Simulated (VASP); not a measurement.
# KAu2 (P1) in VASP: single point with HSE06

Aim: the single point of KAu2 with HSE06.

All numbers are computed with VASP 6.6.1; they aren't measurements. Logs are shortened: lines on timing, memory, paths and dates and some standing lists are left out, and cuts for length are marked.

### Step 1. The crystal as given

The typed cell holds 6 atoms: a = 4.711 Å, b = 5.923 Å, c = 5.972 Å, α = 102.66°, β = 66.49°, γ = 113.00°.

The cell was built by a generator and needn't be a form met in nature.

### Step 2. Single point, HSE06

Contents of POSCAR:

```
KAu2
1.0
    0.0215327800      4.7110186200      0.0041875100
    3.6961782100     -2.3350507100      3.9955138300
    3.7358719100      2.3688514400     -4.0122869300
Au K
4 2
Direct
    0.2677530000      0.3038930000      0.0751220000
    0.3649720000      0.8525220000      0.6909160000
    0.6763510000      0.0675210000      0.2439230000
    0.6382320000      0.7280330000      0.9627840000
    0.9121420000      0.6944060000      0.3361110000
    0.0129360000      0.3111660000      0.6964290000
```

Contents of INCAR.step1:

```
PREC = Accurate ; ENCUT = 520
EDIFF = 1E-5 ; ISMEAR = -1
SIGMA = 0.0634 ; LREAL = F
LASPH = T ; NELM = 100
ALGO = Normal ; ISIF = 2
LWAVE = T ; LCHARG = F
GGA = PE ; NBANDS = 40
```

Contents of INCAR.step2:

```
PREC = Accurate ; ENCUT = 520
EDIFF = 1E-6 ; ISMEAR = -1
SIGMA = 0.0634 ; LREAL = F
LASPH = T ; NELM = 100
ALGO = Normal ; ISIF = 2
LWAVE = F ; LCHARG = F
GGA = PE ; LHFCALC = T
HFSCREEN = 0.2079 ; PRECFOCK = Fast
ISTART = 1 ; NBANDS = 40
```

Contents of KPOINTS:

```
Automatic mesh
0
Gamma
  3 2 2
```

Potentials or basis: VASP PAW PBE potentials, release 64 (Au, K_sv).

On the command line:

```bash
> cat potpaw_PBE.64/Au/POTCAR potpaw_PBE.64/K_sv/POTCAR > POTCAR
> cp INCAR.step1 INCAR
> mpirun -np 1 vasp_std > vasp.out
> cp INCAR.step2 INCAR
> mpirun -np 1 vasp_std > vasp.out
```

OUTCAR:

```text
PREC = Accurate
   ENCUT = 520
   EDIFF = 1E-6
   ISMEAR = -1
   LREAL = F
   LASPH = T
   NELM = 100
   ISIF = 2
   GGA = PE
   LHFCALC = T
   HFSCREEN = 0.2079
   PRECFOCK = Fast
   ISTART = 1

 ion  position               nearest neighbor table
   1  0.268  0.304  0.075-   3 2.46   4 2.49   6 2.97   5 3.15   2 3.17   3 3.31   6 3.32   6 3.41
                             5 3.70
   2  0.365  0.853  0.691-   4 2.79   3 2.79   5 2.94   6 2.98   4 3.00   1 3.17   6 3.20   5 3.33
                             6 3.68   5 3.71
   3  0.676  0.068  0.244-   4 2.32   1 2.46   2 2.79   5 3.06   5 3.30   1 3.31   6 3.38   5 3.42
                             6 3.44
   4  0.638  0.728  0.963-   3 2.32   1 2.49   2 2.79   2 3.00   5 3.06   5 3.21   6 3.34   5 3.43
                             6 3.60   6 3.69
   5  0.912  0.694  0.336-   2 2.94   3 3.06   4 3.06   1 3.15   4 3.21   3 3.30   2 3.33   3 3.42
                             4 3.43   1 3.70   2 3.71   6 3.72   6 3.77
   6  0.013  0.311  0.696-   1 2.97   2 2.98   2 3.20   1 3.32   4 3.34   3 3.38   1 3.41   3 3.44
                             4 3.60   2 3.68   4 3.69   5 3.72   5 3.77

  LATTYP: Found a triclinic cell.
 ALAT       =     5.9721555976
 B/A-ratio  =     1.2444662212
 C/A-ratio  =     0.7888390739
 COS(alpha) =     0.0091164731
 COS(beta)  =     0.3989070280
 COS(gamma) =     0.6288603967

  Lattice vectors:

 A1 = (  -3.7358719100,  -2.3688514400,   4.0122869300)
 A2 = (  -7.4320501200,  -0.0338007300,   0.0167731000)
 A3 = (  -0.0215327800,  -4.7110186200,  -0.0041875100)

Analysis of symmetry for initial positions (statically):
=====================================================================
 Subroutine PRICEL returns:
 Original cell was already a primitive cell.

 Routine SETGRP: Setting up the symmetry group for a
 triclinic supercell.

 Subroutine GETGRP returns: Found  1 space group operations
 (whereof  1 operations were pure point group operations)
 out of a pool of  2 trial point group operations.

The static configuration has the point symmetry C_1 .

Analysis of symmetry for dynamics (positions and initial velocities):
=====================================================================
 Subroutine PRICEL returns:
 Original cell was already a primitive cell.

 Routine SETGRP: Setting up the symmetry group for a
 triclinic supercell.

 Subroutine GETGRP returns: Found  1 space group operations
 (whereof  1 operations were pure point group operations)
 out of a pool of  2 trial point group operations.

The dynamic configuration has the point symmetry C_1 .

 Subroutine INISYM returns: Found  1 space group operations
 (whereof  1 operations are pure point group operations),
 and found     1 'primitive' translations

----------------------------------------------------------------------------------------

                                     Primitive cell

  volume of cell :     140.2562

  direct lattice vectors                    reciprocal lattice vectors
     0.021532780  4.711018620  0.004187510    -0.000683643  0.212160669  0.124622967
     3.696178210 -2.335050710  3.995513830     0.134838061 -0.000727523  0.125119250
     3.735871910  2.368851440 -4.012286930     0.134273666 -0.000503056 -0.124508156

  length of vectors
     4.711069691  5.922695834  5.972155598     0.246055889  0.183947435  0.183117316

  position of ions in fractional coordinates (direct lattice)
     0.267753000  0.303893000  0.075122000
     0.364972000  0.852522000  0.690916000
     0.676351000  0.067521000  0.243923000
     0.638232000  0.728033000  0.962784000
     0.912142000  0.694406000  0.336111000
     0.012936000  0.311166000  0.696429000

  ion indices of the primitive-cell ions
   primitive index   ion index
                 1           1
                 2           2
                 3           3
                 4           4
                 5           5
                 6           6

----------------------------------------------------------------------------------------

 KPOINTS: Automatic mesh

Automatic generation of k-mesh.
 Grid dimensions read from file:
 generate k-points for:    3    2    2

 Generating k-lattice:

  Cartesian coordinates                     Fractional coordinates (reciprocal lattice)
    -0.000227881  0.070720223  0.041540989     0.333333333  0.000000000 -0.000000000
     0.067419031 -0.000363762  0.062559625    -0.000000000  0.500000000  0.000000000
     0.067136833 -0.000251528 -0.062254078     0.000000000  0.000000000  0.500000000

  Length of vectors
     0.082018630  0.091973717  0.091558658

  Shift w.r.t. Gamma in fractional coordinates (k-lattice)
     0.000000000  0.000000000  0.000000000

 Subroutine IBZKPT returns following result:
 ===========================================

 Found      8 irreducible k-points:

 Following reciprocal coordinates:
            Coordinates               Weight
  0.000000  0.000000  0.000000      1.000000
  0.333333  0.000000 -0.000000      2.000000
  0.000000  0.500000 -0.000000      1.000000
  0.333333  0.500000 -0.000000      2.000000
 -0.000000 -0.000000  0.500000      1.000000
  0.333333  0.000000  0.500000      2.000000
 -0.000000  0.500000  0.500000      1.000000
  0.333333  0.500000  0.500000      2.000000
   k-points           NKPTS =      8   k-points in BZ     NKDIM =     12   number of bands    NBANDS=     40
   number of dos      NEDOS =    301   number of ions     NIONS =      6
   total plane-waves  NPLWV =  82944
   dimension x,y,z NGX =    36 NGY =   48 NGZ =   48
   dimension x,y,z NGXF=    72 NGYF=   96 NGZF=   96
   ions per type =               4   2
   NGX,Y,Z   is equivalent  to a cutoff of  12.70, 13.47, 13.36 a.u.
   NGXF,Y,Z  is equivalent  to a cutoff of  25.41, 26.95, 26.72 a.u.
 SYSTEM =  unknown system
   PREC   = accura    normal or accurate (medium, high low for compatibility)
   ISTART =      1    job   : 0-new  1-cont  2-samecut
   ICHARG =      0    charge: 1-file 2-atom 10-const
   ISPIN  =      1    spin polarized calculation?
   LNONCOLLINEAR =      F non collinear calculations
   LSORBIT =      F    spin-orbit coupling
   LASPH  =      T    aspherical Exc in radial PAW
   ENCUT  =  520.0 eV  38.22 Ry    6.18 a.u.   8.76 11.01 11.10*2*pi/ulx,y,z
   NELM   =    100;   NELMIN=  2; NELMDL=  0     # of ELM steps
   EDIFF  = 0.1E-05   stopping-criterion for ELM
   LREAL  =      F    real-space projection
   EDIFFG = 0.1E-04   stopping-criterion for IOM
   NSW    =      0    number of steps for IOM
   IBRION =     -1    ionic relax: 0-MD 1-quasi-New 2-CG
   NFREE  =      0    steps in history (QN), initial steepest desc. (CG)
   ISIF   =      2    stress and relaxation
   ISYM   =      3    0-nonsym 1-usesym 2-fastsym
   POTIM  = 0.5000    time-step for ionic-motion
   TEBEG  =    0.0;   TEEND  =   0.0 temperature during run
   PSTRESS=    0.0 pullay stress
   NELECT =      62.0000    total number of electrons
   NUPDOWN=      -1.0000    fix difference up-down
   EMIN   =  10.00;   EMAX   =-10.00  energy-range for DOS
   EFERMI =   0.00;   METHOD = LEGACY
   ISMEAR =    -1;   SIGMA  =   0.06  broadening in eV -4-tet -1-fermi 0-gaus
   EFERMI_NEDOS =   21; number of points for ismear=-14 and -15
   IALGO  =     38    algorithm
   IMIX   =      1    mixing-type and parameters
     AMIX     =   0.40;   BMIX     =  1.00
     AMIX_MAG =   1.60;   BMIX_MAG =  1.00
  volume/ion in A,a.u.               =      23.38       157.75
  Fermi-wavevector in a.u.,A,eV,Ry     =   1.247091  2.356660 21.160257  1.555235
  Thomas-Fermi vector in A             =   2.381239
   LORBIT       =      0    0 simple, 1 ext, 2 COOP (PROOUT), +10 PAW based schemes
   GGA     = PE    functional components
   LHFCALC =     T    Hartree Fock is set to
   PRECFOCK=fast      Normal, Fast or Accurate (Low or Medium for compatibility)
   ENCUT4O =  -1.0   cutoff for four orbital integrals eV
   NKREDX  =     1    reduce k-point grid by
   NKREDY  =     1    reduce k-point grid by
   NKREDZ  =     1    reduce k-point grid by
   AEXX    =    0.2500 exact exchange contribution
   HFSCREEN=    0.2079 screening length (either q_TF or 0.3 A-1)
   HFSCREENC=   0.2079 screening length for correlation (either q_TF or 0.3 A-1)
   ENCUTFOCK=  -1.0 apply spherical cutoff to Coloumb kernel
   IVDW    =     0    specifies the selected vdW correction
   LEPSILON=     F    determine dielectric tensor
   LRPA    =     F    only Hartree local field effects (RPA)
 non-spin polarized calculation
  energy-cutoff  :      520.00
  volume of cell :      140.26
 maximum number of plane-waves:      3787
 NGX is ok and might be reduce to    36
  NGX = 20; NGY = 28; NGZ = 28

 number of electron      62.0000000 magnetization

 Free energy of the ion-electron system (eV)
  ---------------------------------------------------
  ext. energy  EPLUGINS =         0.00000000
  ---------------------------------------------------
  free energy    TOTEN  =       -14.70993525 eV

  energy without entropy =      -14.69418399  energy(sigma->0) =      -14.70205962

 E-fermi :   4.7501     XC(G=0):  -8.3536

 val. band max:        4.3746509715   @ k =  -0.0000   0.5000   0.5000
 cond. band min:       4.7516085894   @ k =   0.3333   0.5000   0.5000
 fundamental gap:      0.3769576178
 Fermi energy:         4.7501367429

 k-point     1 :       0.0000    0.0000    0.0000
  band No.  band energies     occupation
      1     -28.6400      2.00000
      2     -28.5507      2.00000
      3     -10.9840      2.00000
      4     -10.9451      2.00000
      5     -10.8663      2.00000
      6     -10.7969      2.00000
[... 32 lines left out ...]
     39      11.2202      0.00000
     40      11.9123      0.00000

 k-point     2 :       0.3333    0.0000   -0.0000
  band No.  band energies     occupation
      1     -28.6351      2.00000
      2     -28.5518      2.00000
      3     -11.0217      2.00000
      4     -10.9537      2.00000
      5     -10.9262      2.00000
      6     -10.8105      2.00000
[... 247 lines left out ...]
     39      11.4691      0.00000
     40      11.9477      0.00000

 k-point     8 :       0.3333    0.5000    0.5000
  band No.  band energies     occupation
      1     -28.6325      2.00000
      2     -28.5539      2.00000
      3     -11.0330      2.00000
      4     -11.0007      2.00000
      5     -10.9065      2.00000
      6     -10.8023      2.00000
[... 32 lines left out ...]
     39      11.9446      0.00000
     40      12.5508      0.00000

------------------------ aborting loop because EDIFF is reached ----------------------------------------

  FORCE on cell =-STRESS in cart. coord.  units (eV):
  Direction    XX          YY          ZZ          XY          YZ          ZX
  --------------------------------------------------------------------------------------
  -------------------------------------------------------------------------------------
  Total       18.9759792      8.2389279      8.8054432      1.0430500      3.5143861      3.8309140
  in kB      216.7667259     94.1150602    100.5864881     11.9149866     40.1455950     43.7613616
  external PRESSURE =     137.1560914 kB  Pullay stress =       0.0000000 kB

 VOLUME and BASIS-vectors are now :
 -----------------------------------------------------------------------------
  energy-cutoff  :      520.00
  volume of cell :      140.26
      direct lattice vectors                 reciprocal lattice vectors
     0.021532780  4.711018620  0.004187510    -0.000683643  0.212160669  0.124622967
     3.696178210 -2.335050710  3.995513830     0.134838061 -0.000727523  0.125119250
     3.735871910  2.368851440 -4.012286930     0.134273666 -0.000503056 -0.124508156

 POSITION                                       TOTAL-FORCE (eV/Angst)
 -----------------------------------------------------------------------------------
      1.40965      0.72974      0.91392        -0.692867      1.705782     -0.358858
      5.74011      1.36539      0.63564         0.997204     -0.960453      0.229478
      1.17540      3.60645     -0.70608         5.424398     -1.588466     -0.861557
      6.30152      3.58742     -0.95143        -4.797308      0.405261      1.255194
      3.84196      3.47184      1.42975        -0.283390      0.499330     -0.291963
      3.75217      0.98409     -1.55095        -0.648038     -0.061454      0.027706
 -----------------------------------------------------------------------------------
    total drift:                               -0.000052     -0.000083      0.000119

  FREE ENERGIE OF THE ION-ELECTRON SYSTEM (eV)
  ---------------------------------------------------
  free  energy   TOTEN  =       -14.7099352529 eV

  energy  without entropy=      -14.6941839924  energy(sigma->0) =      -14.70205962
```

Wall time 20 min (1 thread of Intel Xeon Platinum 8488C (Sapphire Rapids), shared host); peak memory 0.41 GiB.

What came out:

| Quantity | Value |
| --- | --- |
| Free energy | -14.7099 eV |
| Pressure | 13.7 GPa |
| Largest force | 5.717 eV/Å |
| Band gap on the k mesh | none (metal or under the smearing width) |

Forces in eV/Å, atoms in the order of the input:
```
Au  -0.693  1.706 -0.359
Au   0.997 -0.960  0.229
Au   5.424 -1.588 -0.862
Au  -4.797  0.405  1.255
K   -0.283  0.499 -0.292
K   -0.648 -0.061  0.028
```

Levels at points of the mesh, in eV from the Fermi level:
```
           k point  band 28  band 29  band 30  band 31  band 32  band 33  band 34  band 35
(0.00, 0.00, 0.00)    -3.34    -2.87    -0.91    -0.59     1.42     1.75     3.12     3.34
(0.00, 0.50, 0.00)    -3.33    -3.09    -2.73     0.49     1.07     2.42     2.64     4.12
(0.00, 0.00, 0.50)    -3.47    -3.19    -2.90     0.28     1.14     2.38     2.97     4.29
(0.00, 0.50, 0.50)    -3.27    -3.14    -2.99    -2.07    -0.38     2.25     4.26     5.81
```

Caveat: the k mesh is coarse (spacing up to 0.58 Å⁻¹), so the values aren't converged, least of all with exact exchange; the PAW data sets were made with another functional, which shifts forces and pressure a little.
